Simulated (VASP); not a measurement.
# NiTe2 (R-3m) in VASP: single point with PBE

Aim: the single point of NiTe2 with PBE.

Everything below comes from runs of VASP 6.6.1. Logs are shortened: lines on timing, memory, paths and dates and some standing lists are left out, and cuts for length are marked.

### 1 The cell of the first run

It takes space group R-3m (No. 166, trigonal). Conventional cell: a = 3.762 Å, b = 3.762 Å, c = 17.390 Å, α = 90.00°, β = 90.00°, γ = 120.00°. Ni (site symmetry -3m) has 6 Te at 2.56 Å within 3.4 Å. Within 3.5 Å of Te (site symmetry 3m) lie 3 Ni at 2.56 Å and 3 Te at 3.47 Å.

### 2 Single point, PBE

The input, INCAR:

```
SYSTEM = NiTe2
PREC = Accurate
ENCUT = 600
EDIFF = 1E-6
ISMEAR = 1
SIGMA = 0.2
LREAL = .FALSE.
LASPH = .TRUE.
NELM = 120
ALGO = Normal
ISIF = 2
LWAVE = .FALSE.
LCHARG = .FALSE.
GGA = PE
NBANDS = 18
GGA_COMPAT = .FALSE.
```

The input, KPOINTS:

```
regular mesh
0
G
  6 6 6
  0 0 0
```

The input, POSCAR:

```
NiTe2
1.0
    1.8812090434      1.0861165476      5.7965095931
   -1.8812090434      1.0861165476      5.7965095931
    0.0000000000     -2.1722330952      5.7965095931
Ni Te
1 2
Direct
    0.0000000000      0.0000000000      0.0000000000
    0.2556360969      0.2556360969      0.2556360969
    0.7443639031      0.7443639031      0.7443639031
```

Potentials or basis: VASP PAW PBE potentials, release 64 (Ni, Te).

On the command line:

```sh
$ cat potpaw_PBE.64/Ni/POTCAR potpaw_PBE.64/Te/POTCAR > POTCAR
$ mpirun -np 1 vasp_std > vasp.out
```

OUTCAR:

```text
SYSTEM = NiTe2
   PREC = Accurate
   ENCUT = 600
   EDIFF = 1E-6
   ISMEAR = 1
   LREAL = .FALSE.
   LASPH = .TRUE.
   NELM = 120
   ISIF = 2
   GGA = PE

 ion  position               nearest neighbor table
   1  0.000  0.000  0.000-   3 2.56   2 2.56   3 2.56   3 2.56   2 2.56   2 2.56
   2  0.256  0.256  0.256-   1 2.56   1 2.56   1 2.56   3 3.47   3 3.47   3 3.47
   3  0.744  0.744  0.744-   1 2.56   1 2.56   1 2.56   2 3.47   2 3.47   2 3.47

  LATTYP: Found a trigonal (rhomboedric) cell.
 ALAT       =     6.1901631709
 COS(alpha) =     0.8152859557

  Lattice vectors:

 A1 = (   1.8812090434,   1.0861165476,   5.7965095931)
 A2 = (  -1.8812090434,   1.0861165476,   5.7965095931)
 A3 = (   0.0000000000,  -2.1722330952,   5.7965095931)

Analysis of symmetry for initial positions (statically):
=====================================================================
 Subroutine PRICEL returns:
 Original cell was already a primitive cell.

 Routine SETGRP: Setting up the symmetry group for a
 trigonal (rhombohedral) supercell.

 Subroutine GETGRP returns: Found 12 space group operations
 (whereof 12 operations were pure point group operations)
 out of a pool of 12 trial point group operations.

The static configuration has the point symmetry D_3d.

Analysis of symmetry for dynamics (positions and initial velocities):
=====================================================================
 Subroutine PRICEL returns:
 Original cell was already a primitive cell.

 Routine SETGRP: Setting up the symmetry group for a
 trigonal (rhombohedral) supercell.

 Subroutine GETGRP returns: Found 12 space group operations
 (whereof 12 operations were pure point group operations)
 out of a pool of 12 trial point group operations.

The dynamic configuration has the point symmetry D_3d.

 Subroutine INISYM returns: Found 12 space group operations
 (whereof 12 operations are pure point group operations),
 and found     1 'primitive' translations

----------------------------------------------------------------------------------------

                                     Primitive cell

  volume of cell :      71.0610

  direct lattice vectors                    reciprocal lattice vectors
     1.881209043  1.086116548  5.796509593     0.265786517  0.153451917  0.057505871
    -1.881209043  1.086116548  5.796509593    -0.265786517  0.153451917  0.057505871
     0.000000000 -2.172233095  5.796509593     0.000000000 -0.306903835  0.057505871

  length of vectors
     6.190163171  6.190163171  6.190163171     0.312244918  0.312244918  0.312244918

  position of ions in fractional coordinates (direct lattice)
     0.000000000  0.000000000  0.000000000
     0.255636097  0.255636097  0.255636097
     0.744363903  0.744363903  0.744363903

  ion indices of the primitive-cell ions
   primitive index   ion index
                 1           1
                 2           2
                 3           3

----------------------------------------------------------------------------------------

 KPOINTS: regular mesh

Automatic generation of k-mesh.
 Grid dimensions read from file:
 generate k-points for:    6    6    6

 Generating k-lattice:

  Cartesian coordinates                     Fractional coordinates (reciprocal lattice)
     0.044297753  0.025575320  0.009584312     0.166666667  0.000000000 -0.000000000
    -0.044297753  0.025575320  0.009584312     0.000000000  0.166666667 -0.000000000
     0.000000000 -0.051150639  0.009584312    -0.000000000 -0.000000000  0.166666667

  Length of vectors
     0.052040820  0.052040820  0.052040820

  Shift w.r.t. Gamma in fractional coordinates (k-lattice)
     0.000000000  0.000000000  0.000000000

 Subroutine IBZKPT returns following result:
 ===========================================

 Found     32 irreducible k-points:

 Following reciprocal coordinates:
            Coordinates               Weight
  0.000000  0.000000  0.000000      1.000000
  0.166667 -0.000000 -0.000000      6.000000
  0.333333 -0.000000 -0.000000      6.000000
  0.500000 -0.000000 -0.000000      3.000000
  0.166667  0.166667 -0.000000      6.000000
  0.333333  0.166667  0.000000     12.000000
[... 16 lines left out ...]
  0.500000  0.500000  0.166667      6.000000
 -0.333333  0.500000  0.166667     12.000000
 [... further k-points ...]
   k-points           NKPTS =     32   k-points in BZ     NKDIM =     32   number of bands    NBANDS=     18
   number of dos      NEDOS =    301   number of ions     NIONS =      3
   total plane-waves  NPLWV = 125000
   dimension x,y,z NGX =    50 NGY =   50 NGZ =   50
   dimension x,y,z NGXF=   100 NGYF=  100 NGZF=  100
   ions per type =               1   2
   NGX,Y,Z   is equivalent  to a cutoff of  13.43, 13.43, 13.43 a.u.
   NGXF,Y,Z  is equivalent  to a cutoff of  26.86, 26.86, 26.86 a.u.
 SYSTEM =  NiTe2
   PREC   = accura    normal or accurate (medium, high low for compatibility)
   ISTART =      0    job   : 0-new  1-cont  2-samecut
   ICHARG =      2    charge: 1-file 2-atom 10-const
   ISPIN  =      1    spin polarized calculation?
   LNONCOLLINEAR =      F non collinear calculations
   LSORBIT =      F    spin-orbit coupling
   LASPH  =      T    aspherical Exc in radial PAW
   ENCUT  =  600.0 eV  44.10 Ry    6.64 a.u.  12.36 12.36 12.36*2*pi/ulx,y,z
   NELM   =    120;   NELMIN=  2; NELMDL= -5     # of ELM steps
   EDIFF  = 0.1E-05   stopping-criterion for ELM
   LREAL  =      F    real-space projection
   EDIFFG = 0.1E-04   stopping-criterion for IOM
   NSW    =      0    number of steps for IOM
   IBRION =     -1    ionic relax: 0-MD 1-quasi-New 2-CG
   NFREE  =      0    steps in history (QN), initial steepest desc. (CG)
   ISIF   =      2    stress and relaxation
   ISYM   =      2    0-nonsym 1-usesym 2-fastsym
   POTIM  = 0.5000    time-step for ionic-motion
   TEBEG  =    0.0;   TEEND  =   0.0 temperature during run
   PSTRESS=    0.0 pullay stress
   NELECT =      22.0000    total number of electrons
   NUPDOWN=      -1.0000    fix difference up-down
   EMIN   =  10.00;   EMAX   =-10.00  energy-range for DOS
   EFERMI =   0.00;   METHOD = LEGACY
   ISMEAR =     1;   SIGMA  =   0.20  broadening in eV -4-tet -1-fermi 0-gaus
   EFERMI_NEDOS =   21; number of points for ismear=-14 and -15
   IALGO  =     38    algorithm
   IMIX   =      4    mixing-type and parameters
     AMIX     =   0.40;   BMIX     =  1.00
     AMIX_MAG =   1.60;   BMIX_MAG =  1.00
  volume/ion in A,a.u.               =      23.69       159.85
  Fermi-wavevector in a.u.,A,eV,Ry     =   1.107487  2.092847 16.687918  1.226527
  Thomas-Fermi vector in A             =   2.244002
   LORBIT       =      0    0 simple, 1 ext, 2 COOP (PROOUT), +10 PAW based schemes
   GGA     = PE    functional components
   LHFCALC =     F    Hartree Fock is set to
   AEXX    =    0.0000 exact exchange contribution
   IVDW    =     0    specifies the selected vdW correction
   LEPSILON=     F    determine dielectric tensor
   LRPA    =     F    only Hartree local field effects (RPA)
 non-spin polarized calculation
 Methfessel and Paxton  Order N= 1 SIGMA  =   0.20
  energy-cutoff  :      600.00
  volume of cell :       71.06
 maximum number of plane-waves:      2396
 NGX is ok and might be reduce to    50
   NGX = 25   NGY = 25   NGZ = 25

 number of electron      21.9999998 magnetization

 Free energy of the ion-electron system (eV)
  ---------------------------------------------------
  ext. energy  EPLUGINS =         0.00000000
  ---------------------------------------------------
  free energy    TOTEN  =       -12.29460899 eV

  energy without entropy =      -12.28727766  energy(sigma->0) =      -12.29216521

 E-fermi :   7.5693     XC(G=0): -10.1743

 val. band max:        7.5626799469   @ k =  -0.1667   0.3333   0.1667
 cond. band min:       7.5894013948   @ k =  -0.1667   0.5000   0.1667
 fundamental gap:      0.0267214479
 Fermi energy:         7.5692773647

 k-point     1 :       0.0000    0.0000    0.0000
  band No.  band energies     occupation
      1      -6.0378      2.00000
      2      -3.3751      2.00000
      3       1.6617      2.00000
      4       3.9948      2.00000
      5       3.9948      2.00000
      6       5.2747      2.00000
[... 10 lines left out ...]
     17      13.7656      0.00000
     18      16.0047      0.00000

 k-point     2 :       0.1667   -0.0000   -0.0000
  band No.  band energies     occupation
      1      -5.7028      2.00000
      2      -3.2733      2.00000
      3       2.0531      2.00000
      4       3.6810      2.00000
      5       4.0681      2.00000
      6       4.9792      2.00000
[... 10 lines left out ...]
     17      14.8705      0.00000
     18      15.7965      0.00000

 k-point     3 :       0.3333   -0.0000   -0.0000
  band No.  band energies     occupation
      1      -4.7872      2.00000
      2      -3.1659      2.00000
      3       2.5186      2.00000
      4       3.2678      2.00000
      5       3.6661      2.00000
      6       4.1885      2.00000
[... 10 lines left out ...]
     17      16.5486      0.00000
     18      17.1160      0.00000

 k-point     4 :       0.5000   -0.0000   -0.0000
  band No.  band energies     occupation
      1      -3.7827      2.00000
      2      -3.5691      2.00000
      3       1.8237      2.00000
      4       3.1449      2.00000
      5       3.9163      2.00000
      6       4.2002      2.00000
[... 375 lines left out ...]
      4       2.7974      2.00000
      5       3.7510      2.00000
      6       4.0732      2.00000
[... 10 lines left out ...]
     17      15.1536      0.00000
     18      15.9995      0.00000

 k-point    23 :       0.5000    0.5000    0.1667
  band No.  band energies     occupation
      1      -4.5556      2.00000
      2      -3.5079      2.00000
      3       2.1518      2.00000
      4       2.8574      2.00000
      5       4.2655      2.00000
      6       4.6197      2.00000
[... 10 lines left out ...]
     17      14.6599      0.00000
     18      14.9943      0.00000

 k-point    24 :      -0.3333    0.5000    0.1667
  band No.  band energies     occupation
      1      -3.9141      2.00000
      2      -3.3618      2.00000
      3       1.6853      2.00000
      4       2.5550      2.00000
      5       3.9255      2.00000
      6       4.2368      2.00000
[... 10 lines left out ...]
     17      15.0090      0.00000
     18      16.2343      0.00000

 [... further k-points ...]

------------------------ aborting loop because EDIFF is reached ----------------------------------------

  FORCE on cell =-STRESS in cart. coord.  units (eV):
  Direction    XX          YY          ZZ          XY          YZ          ZX
  --------------------------------------------------------------------------------------
  -------------------------------------------------------------------------------------
  Total        1.1463121      1.1463121      0.5501751      0.0000000     -0.0000000      0.0000000
  in kB       25.8453346     25.8453346     12.4045283      0.0000000     -0.0000000      0.0000000
  external PRESSURE =      21.3650659 kB  Pullay stress =       0.0000000 kB

 VOLUME and BASIS-vectors are now :
 -----------------------------------------------------------------------------
  energy-cutoff  :      600.00
  volume of cell :       71.06
      direct lattice vectors                 reciprocal lattice vectors
     1.881209043  1.086116548  5.796509593     0.265786517  0.153451917  0.057505871
    -1.881209043  1.086116548  5.796509593    -0.265786517  0.153451917  0.057505871
     0.000000000 -2.172233095  5.796509593     0.000000000 -0.306903835  0.057505871

 POSITION                                       TOTAL-FORCE (eV/Angst)
 -----------------------------------------------------------------------------------
      0.00000      0.00000      0.00000         0.000000     -0.000000      0.000000
      0.00000      0.00000      4.44539        -0.000000     -0.000000     -0.172026
      0.00000      0.00000     12.94414        -0.000000      0.000000      0.172026
 -----------------------------------------------------------------------------------
    total drift:                               -0.000000     -0.000000      0.000000

  FREE ENERGIE OF THE ION-ELECTRON SYSTEM (eV)
  ---------------------------------------------------
  free  energy   TOTEN  =       -12.2946089928 eV

  energy  without entropy=      -12.2872776593  energy(sigma->0) =      -12.29216521
```

Wall time 2.2 min (1 thread of Intel Xeon 8481C, shared host); peak memory 0.35 GiB.

Results:

```
Free energy            : -12.2946 eV
Pressure               : 2.1 GPa
Largest force          : 0.172 eV/Å
Band gap on the k mesh : zero (bands 11 and 12 overlap by 1.78 eV)
```

Forces on the atoms (eV/Å):
```
Ni   0.000  0.000  0.000
Te   0.000  0.000 -0.172
Te   0.000  0.000  0.172
```

Levels at points of the mesh, in eV from the Fermi level:
```
           k point  band 7  band 8  band 9  band 10  band 11  band 12  band 13  band 14  band 15  band 16
(0.00, 0.00, 0.00)   -2.29   -1.81    0.65     0.65     1.52     1.53     1.53     4.37     6.01     6.01
(0.50, 0.00, 0.00)   -2.48   -2.09   -2.05    -1.97    -1.94     0.20     0.94     3.84     4.47     8.15
(0.50, 0.50, 0.00)   -2.36   -2.15   -2.09    -1.97    -1.38     1.81     1.87     2.51     4.94     5.30
(0.50, 0.50, 0.50)   -2.29   -1.91   -1.20     0.28     0.28     1.80     1.80     4.77     6.12     6.51
```

Caveat: spin-orbit coupling is left out, which moves the levels of the heavy elements.

The gap in the log of VASP goes by the Fermi energy; the results here count the filled bands.